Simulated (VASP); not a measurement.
A run of VASP 6.6.1 is set up as follows.

Contents of INCAR:

```
SYSTEM = Ga2PN
ALGO = Normal
EDIFF = 1E-7
EDIFFG = -0.005
ENCUT = 520
GGA = PE
IBRION = 2
ISIF = 3
ISMEAR = 0
KPAR = 4
LASPH = .True.
LCHARG = .False.
LREAL = .False.
LWAVE = .False.
NELM = 120
NSW = 60
POTIM = 0.3
PREC = Accurate
SIGMA = 0.1
```

File KPOINTS:

```
k-points
0
Gamma
  12 12 6
  0 0 0
```

File POSCAR:

```
Ga2PN                                   
1.0
    3.5550871127     -0.0000000000      0.0000000000
   -1.7775435564      3.0787957561      0.0000000000
    0.0000000000      0.0000000000      5.8984530471
  Ga              P               N             
     2     1     1
Direct
     0.0000000000000000    0.0000000000000000    0.5175192548882808
     0.6666666699999979    0.3333333300000021    0.9470018376545657
     0.0000000000000000    0.0000000000000000    0.1138997862489045
     0.6666666699999979    0.3333333300000021    0.6116177312082581
```

Potentials or basis: VASP PAW PBE potentials, release 64 (Ga_d, P, N).

Command:

```bash
$ cat potpaw_PBE.64/Ga_d/POTCAR potpaw_PBE.64/P/POTCAR potpaw_PBE.64/N/POTCAR > POTCAR
$ mpirun -np 4 vasp_std > vasp.out
```

Question: What does it give for the relaxed cell?

Answer: a = 3.555 Å, b = 3.555 Å, c = 5.899 Å, α = 90.00°, β = 90.00°, γ = 120.00°.

Question: What does it give for the space group after relaxing (to 0.05 Å)?

Answer: P3m1 (No. 156).

Forces in eV/Å, atoms in the order of the input:
```
Ga   0.000  0.000 -0.004
Ga   0.000  0.000  0.000
P    0.000  0.000  0.000
N    0.000  0.000  0.004
```

The PBE cell relaxation behind this (4 atoms in its input) needed 60 s of wall time on 4 MPI ranks of AMD EPYC 9R14 (Zen 4). The host was shared with other jobs, which can slow a run.
